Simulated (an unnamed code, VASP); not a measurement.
# Te2Pd in two plane-wave programs, part 2 of 2

One calculation is typed for both programs; each brings its own data sets. How far apart do they land? The cell is taken from a series of runs on this material, whose earlier steps may have relaxed, scaled, displaced or heated it; both programs get it as it stands.

VASP 6.6.1 and the unnamed code.

So far: Starting point; VASP: zone-centre phonons, LDA.

## (3) the unnamed code: zone-centre phonons, LDA

Level of this step: the unnamed code beside VASP: Kohn-Sham DFT, plane waves, LDA (unnamed code).

The unnamed code runs on its PAW soft_1 files.

The same cell, functional (in two slightly different forms), mesh and smearing now go to the unnamed code, which takes its cutoff from its data sets.

Contents of input.yaml:

```yaml
crystal:
  lattice:
    - [3.862890613, 0.0, 0.0]
    - [-1.9314453065, 3.2479236921, 0.0]
    - [0.0, 0.0, 31.0]
  atoms:
    - { symbol: Pd, position: [0.3294730135, 0.6589460269, 0.3225806452] }
    - { symbol: Te, position: [0.6685968266, 0.3371936532, 0.3713920216] }
    - { symbol: Te, position: [0.6685968266, 0.3371936532, 0.2737692687] }
  periodic: [true, true, false]
kpoints:
  mp_grid: { grid: [15, 15, 1] }
hamiltonian:
  xc: lda
  pseudopotentials: { kind: paw, paw: { folder: soft_1 }, xc_functional: pbe }
scf:
  occupations: { method: methfessel_paxton, width: 0.2 }
output:
  eigenvalues: true
phonons:
  method: dfpt
```

Launch:

```bash
dft run input.yaml --threads 4 --pin off --max-ram 16384MiB --backend cpu --events-out ev --progress --plain --runs-dir out
```

Numbers of over 12 decimals in the logs are rounded to 6 here.

Log:

```text
Warning: crystal.symmetry: narrowed to the stabiliser of the run's FFT grids — unitary ops 4 → 2. A phonons.method: dfpt run fills in the rows of the dynamical matrix that it does not solve by its symmetry operations, which is exact only for operations that map its FFT grids onto themselves: filled in by any other, the frequencies could depend on the order in which like atoms are typed, or, by more than the grids' own error, on where the crystal sits among the grids' points. Excluded: 2 operations. The run can therefore solve more perturbations, solve them on more k-points, or both, and cost more. [rest of the remark cut]
Engine: dft, aarch64-unknown-linux-gnu
Pseudopotentials: kind: paw
Pseudopotential: Pd, paw, valence charge 18, recommended cutoff 420 eV (normal), soft_1/Pd.paw
Pseudopotential: Te, paw, valence charge 16, recommended cutoff 420 eV (normal), soft_1/Te.paw
Functional definition: SPW92
  exchange = slater_x
  correlation = pw_c
Crystal: 3 atoms, lattice volume = 388.938 Å³
Basis set: ecut = 420 eV, 7615 PW (Γ), exchange–correlation on 54×54×432 points (8 copies of the dense FFT grid, shifted against one another)
Bands: 30, of which v1, the nominal top of the filled ones, is band 25 counted from 1 (24 counted from 0)
Symmetry: 4 space group operations
k-points: 64 of 225 (irreducible under 2 space group operations, time reversal used)
Non-local potential: Pd, projectors of the file, l = 0: 2, l = 1: 2, l = 2: 2, l = 3: 1
Non-local potential: Te, projectors of the file, l = 0: 2, l = 1: 2, l = 2: 2, l = 3: 1
PAW form: soft (Blöchl's): semilocal exchange-correlation on the pseudo side does not see the compensation charge
PAW frozen core: Pd, regenerated for the run's functional, and the local potential with it (the file was generated under x = pbe(κ = 0.804, μ = 0.219515), c = pbe(β = 0.066725))
PAW frozen core: Te, regenerated for the run's functional, and the local potential with it (the file was generated under x = pbe(κ = 0.804, μ = 0.219515), c = pbe(β = 0.066725))
PAW one-centre angular grid: Pd, 590 points (default); XC on 64 Gauss nodes
PAW one-centre angular grid: Te, 590 points (default); XC on 64 Gauss nodes
Initial density: superposition of atomic densities (neutral atoms: chi_scale 0, normalization atom)
Initial wavefunctions: pseudopotential atomic-orbital guess
Functional: x = slater, c = lda
SCF iter   1: F=—  HF=-20502.227215 eV  |F-HF|=—  |Δ(HF+E_count)|=         —  Δρ=6.08e-2  dr2=2.21e1  ethr=3.10e-3  ⟨swp⟩=16.6  Hψ=14399  notcnv=0
preconditioner: auto → LDOS  [metal: Δε(μ)=0.018 eV  Ē_g=7.843 eV  σ=0.200 eV  W_gap=0.08  n_scr=40 (ndim 8)  ℏωp=8.8 eV  f_vac=0.767  D(μ)=2.54/eV (n_scr^D=10)  β→1.0]
SCF iter   2: F=—  HF=-20499.803528 eV  |F-HF|=—  |Δ(HF+E_count)|=    2.42e0  S|Δr|=    0.00e0  Δρ=1.82e-2  dr2=1.61e0  ethr=3.10e-3  ⟨swp⟩=4.0  Hψ=5423  notcnv=0  defer=2
SCF iter   3: F=—  HF=-20499.487568 eV  |F-HF|=—  |Δ(HF+E_count)|=   3.16e-1  S|Δr|=    0.00e0  Δρ=1.47e-2  dr2=8.47e-1  ethr=3.10e-3  ⟨swp⟩=4.2  Hψ=5463  notcnv=0  defer=3
SCF iter   4: F=—  HF=-20499.281603 eV  |F-HF|=—  |Δ(HF+E_count)|=   2.06e-1  S|Δr|=    0.00e0  Δρ=4.54e-3  dr2=9.15e-2  ethr=1.69e-3  ⟨swp⟩=3.8  Hψ=4686  notcnv=0  defer=3
SCF iter   5: F=—  HF=-20499.267255 eV  |F-HF|=—  |Δ(HF+E_count)|=   1.43e-2  S|Δr|=    0.00e0  Δρ=8.25e-4  dr2=5.78e-3  ethr=1.83e-4  ⟨swp⟩=3.0  Hψ=4108  notcnv=0  defer=3
SCF iter   6: F=—  HF=-20499.267581 eV  |F-HF|=—  |Δ(HF+E_count)|=   3.26e-4  S|Δr|=    0.00e0  Δρ=2.37e-4  dr2=3.07e-4  ethr=1.16e-5  ⟨swp⟩=2.5  Hψ=3125  notcnv=0  defer=3
SCF iter   7: F=—  HF=-20499.267514 eV  |F-HF|=—  |Δ(HF+E_count)|=   6.65e-5  S|Δr|=    0.00e0  Δρ=7.41e-5  dr2=3.31e-5  ethr=6.14e-7  ⟨swp⟩=3.0  Hψ=4164  notcnv=0  defer=3
SCF iter   8: F=—  HF=-20499.267518 eV  |F-HF|=—  |Δ(HF+E_count)|=   3.17e-6  S|Δr|=    0.00e0  Δρ=2.51e-5  dr2=3.20e-6  ethr=6.62e-8  ⟨swp⟩=3.4  Hψ=3678  notcnv=0  defer=3
SCF iter   9: F=—  HF=-20499.267593 eV  |F-HF|=—  |Δ(HF+E_count)|=   7.55e-5  S|Δr|=    0.00e0  Δρ=1.12e-5  dr2=6.65e-7  ethr=6.41e-9  ⟨swp⟩=3.0  Hψ=4140  notcnv=0  defer=3
SCF iter  10: F=—  HF=-20499.267593 eV  |F-HF|=—  |Δ(HF+E_count)|=   1.34e-7  S|Δr|=    0.00e0  Δρ=2.45e-6  dr2=3.43e-8  ethr=1.33e-9  ⟨swp⟩=3.1  Hψ=4148  notcnv=0  defer=3
SCF iter  11: F=—  HF=-20499.267593 eV  |F-HF|=—  |Δ(HF+E_count)|=   9.87e-8  S|Δr|=    0.00e0  Δρ=7.05e-7  dr2=2.04e-9  ethr=6.86e-11  ⟨swp⟩=3.3  Hψ=4149  notcnv=0  defer=3
SCF iter  12: F=—  HF=-20499.267593 eV  |F-HF|=—  |Δ(HF+E_count)|=   7.50e-9  S|Δr|=    0.00e0  Δρ=3.45e-7  dr2=4.82e-10  ethr=4.08e-12  ⟨swp⟩=3.1  Hψ=4164  notcnv=0  defer=3
SCF iter  13: F=—  HF=-20499.267593 eV  |F-HF|=—  |Δ(HF+E_count)|=  9.20e-10  S|Δr|=    0.00e0  Δρ=6.50e-8  dr2=1.43e-11  ethr=1.00e-12  ⟨swp⟩=2.9  Hψ=3808  notcnv=0  defer=3
SCF iter  14: F=-20499.267593 eV  HF=-20499.267593 eV  |F-HF|=2.40e-10  |Δ(HF+E_count)|=  8.59e-10  S|Δr|=    0.00e0  Δρ=2.10e-8  dr2=3.10e-12  ethr=1.00e-12  ⟨swp⟩=16.7  Hψ=15408  notcnv=0
SCF 1 converged in 14 iterations: F = -20499.267593 eV  dr2 = 3.10e-12
  greatest PAW one-centre occupation: 0.999 electrons in one spin orbital (limit 2), on the Te atom at site 2 (counted from 0), in its partial waves of l = 2
DFPT response loops at Γ: preconditioner auto → none (partly filled bands, converged f_vac=0.769); β = 0.50; Broyden in place of MSR1
SCF converged after 14 iterations
Stability not checked: this state was not tested for a lower state beside it, because cold or Methfessel-Paxton smearing, or corrected tetrahedra, fill the levels in a way that the test cannot read (fill_not_monotonic; see scf.lower_state_search)
Free energy (F): -20499.267593 eV
Harris-Foulkes:  -20499.267593 eV  (|F-HF|=2.40e-10)
Internal energy: -20499.258281 eV  (E = F + TS)
E sigma→0 (E₀):  -20499.265265 eV
Entropy (-TS):   -0.009312 eV (-3.104 meV/atom)
Fermi energy:    -4.419887 eV
--- Per-component energies (eV) ---
  E_band       = -1554.250726
  E_kinetic    = 796.882544
  E_local      = -118196.074223  (includes V_loc(G=0)·N_el)
  E_nonlocal   = 518.100617
  E_hartree    = 58465.336382
  E_xc         = -382.431122
  E_vxc        = -380.936846  (∫ρ·V_xc dr)
  E_paw        = -12719.212822  (= ΣΔE_a)
  E_vpaw       = -1222.896216  (= ΣTr[D̂ρ^β])
  E_aug_tail   = 0.000336  (compensation charges beyond the density's cutoff)
  E_ewald      = 51016.101988
  E_core_change = 2.038019  (= ΣΔE_core)
  E_smearing   = -0.009312  (= −TS)
  E_closure    = -0.000000  (closes the sum)
  Σ components = -20499.267593   (vs F -20499.267593, Δ=0.00e0)
--- Band table (eV; the first three rows and the last of 64) ---
  k-point 0: bands = [... 21 lower, -6.9915, -5.5182, -3.5524, -3.3050, -3.2388, -3.1972, -1.0219 (-1.0221°), -0.4183, ... 1 higher]
  k-point 1: bands = [... 21 lower, -7.0129, -5.4510, -3.6887, -3.6652, -3.4798, -3.2383, -0.8301 (-0.8305°), -0.2767, ... 1 higher]
  k-point 2: bands = [... 21 lower, -7.0880, -5.2960, -4.3892, -4.0909, -4.0438, -3.2378, -0.5732 (-0.5738°), -0.0867, ... 1 higher]
  k-point 63: bands = [... 21 lower, -7.8866, -6.9550, -6.7652, -5.8991, -4.3416, -3.2514, -0.4537, 1.1977, ... 1 higher]
  ° read free of the cell's end (the report's vacuum.weakly_bound_levels)
--- Phonons (Γ-DFPT): 9 representative perturbations + reference, on 64 of 225 k-points (Σ response iterations 43) ---
  ASR residual: 4.145e-5 → 0.000e0 eV/Å²; symmetrization residual: 3.858e-5 eV/Å²
  The last average, over the group as it would stand without the narrowing to the FFT grids, took up to 1.190e-5 eV/Å² of the zone centre's force constants
  ASR residual per site (eV/Å²): 4.14e-5 3.09e-5 2.77e-5
  Γ frequencies (cm⁻¹): 0.00 0.00 0.00 96.57 98.43 143.57 152.97 155.19 157.67
  non-analytic LO–TO correction: not included (Born effective charges unavailable; polar crystals: no LO–TO splitting at Γ)
```

Elapsed: 4.9 min, on 4 threads of Arm Neoverse V1, shared host; peak memory 2.3 GiB.

## (4) Differences

Known differences besides the potentials themselves: the unnamed code cuts the interaction across the vacuum, VASP repeats the sheet without a dipole correction; the data sets hold 50 valence electrons in the unnamed code (on its PAW soft_1 files) and 22 in VASP; the cutoff is 420 eV in the unnamed code and 500 eV in VASP; VASP's log shows a relativistic correction to its local exchange, the unnamed code's none. Total energies have different zeros and are not compared.

Both answers:

| quantity | unnamed code | VASP | difference |
| --- | --- | --- | --- |
| optical mode 1 (cm⁻¹) | 96.6 | 96.8 | -0.23 % |
| optical mode 2 (cm⁻¹) | 98.4 | 98.7 | -0.26 % |
| optical mode 3 (cm⁻¹) | 143.6 | 144.8 | -0.84 % |
| optical mode 4 (cm⁻¹) | 153.0 | 153.4 | -0.27 % |
| optical mode 5 (cm⁻¹) | 155.2 | 155.9 | -0.45 % |
| optical mode 6 (cm⁻¹) | 157.7 | 158.3 | -0.38 % |

Modes are paired by rising frequency, not by their patterns, so a pair may set unlike modes beside each other; they are those without the splitting of longitudinal modes. Where the cell holds vacuum, a pressure given here is an average over it and none of the material.

## (5) Summary of results

```
r.m.s. difference of the optical zone-centre modes, each program's sorted by frequency (zone-centre phonons, LDA) : 0.66 cm⁻¹
difference in optical mode 3 (zone-centre phonons, LDA)                                                           : -0.8 %
```

In words: The r.m.s. difference of the optical zone-centre modes, each program's sorted by frequency is 0.66 cm⁻¹ (zone-centre phonons, LDA). The data sets hold unlike numbers of valence electrons (50 in the unnamed code and 22 in VASP), so part of the differences may come from the potentials. Among the rows given in per cent, the largest difference of the zone-centre phonons, LDA pair is in optical mode 3, -0.8 %. How closely two codes agree says nothing of how well the functional describes the real material.

[Lines on the potential files, build, host, timing and source positions are cut from VASP's logs without a mark.]

[Logs are printed without paths, hosts, clocks, repeated set-up lines and the standing remarks that a program may print on its own settings, such as how far it seeks lower states.]

[Hosts, paths, dates, database ids (printed as entryN), source tags and the programs' standing remarks are cut or masked in the printed files.]

[VASP runs that did not converge can be left out without a line of their own.]
